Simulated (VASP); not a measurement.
Input of a VASP 6.6.1 run:

INCAR

```
SYSTEM = Zr12H
PREC = Accurate ; ENCUT = 520
EDIFF = 1E-6 ; ISMEAR = -1
SIGMA = 0.1 ; LREAL = .FALSE.
LASPH = .TRUE. ; NELM = 60
ALGO = Normal ; ISIF = 2
LWAVE = .FALSE. ; LCHARG = .TRUE.
GGA = PS ; LELF = .TRUE.
LVHAR = .TRUE. ; NBANDS = 84
```

KPOINTS

```
regular mesh
0
G
  4 3 4
  0 0 0
```

Contents of POSCAR:

```
Zr12H
1.0
    6.4600000000      0.0000000000      0.0000000000
   -4.8450000000      8.3917860000      0.0000000000
    0.0000000000      0.0000000000      5.1453900000
Zr H
12 1
Direct
    0.0016834733      0.0012035579     -0.0059822482
    0.1653408574      0.2229847139      0.4947652170
   -0.0006667254      0.3313143352     -0.0009134390
    0.1644773275      0.5539526389      0.5006660331
   -0.0039500165      0.6638903804      0.0039938664
    0.1624792380      0.8920160738      0.4963231164
    0.5023660717      0.0017960420     -0.0012261461
    0.6673298719      0.2241956599      0.5002126175
    0.5015144609      0.3327524081      0.0044692433
    0.6650330887      0.5543566054      0.5053698553
    0.5039539682      0.6634855798      0.0033457133
    0.6708423164      0.8915831505      0.4956627194
    0.3335072304      0.7780862143     -0.2518681771
```

Potentials or basis: VASP PAW PBE potentials, release 64 (Zr_sv, H).

The run is started by

```console
$ cat potpaw_PBE.64/Zr_sv/POTCAR potpaw_PBE.64/H/POTCAR > POTCAR
$ mpirun -np 1 vasp_std > vasp.out
```

Q: Predict the band gap on the k mesh.

A: Zero (an odd number of electrons rules out a gap without spin polarisation).

Q: Predict the pressure.

A: -2.5 GPa.

Q: Predict the largest force.

A: 0.020 eV/Å.

Forces on the atoms (eV/Å):
```
Zr   0.001  0.001 -0.006
Zr   0.002 -0.005 -0.015
Zr  -0.002  0.005 -0.006
Zr   0.001 -0.010  0.003
Zr  -0.005  0.009 -0.017
Zr   0.005 -0.005  0.006
Zr  -0.002  0.001 -0.005
Zr   0.000  0.000  0.004
Zr   0.000 -0.003  0.016
Zr  -0.001  0.000  0.008
Zr   0.010  0.010 -0.014
Zr  -0.009 -0.002  0.007
H    0.000 -0.003  0.018
```

Caveat: the highest band is partly filled, so the run has too few bands; the PAW data sets were made with another functional, which shifts forces and pressure a little.

The PBEsol single point behind this (13 atoms in its input) needed 9.3 min (wall time) on one MPI rank of Intel Xeon Platinum 8488C (Sapphire Rapids). The host was shared with other jobs, which can slow a run.
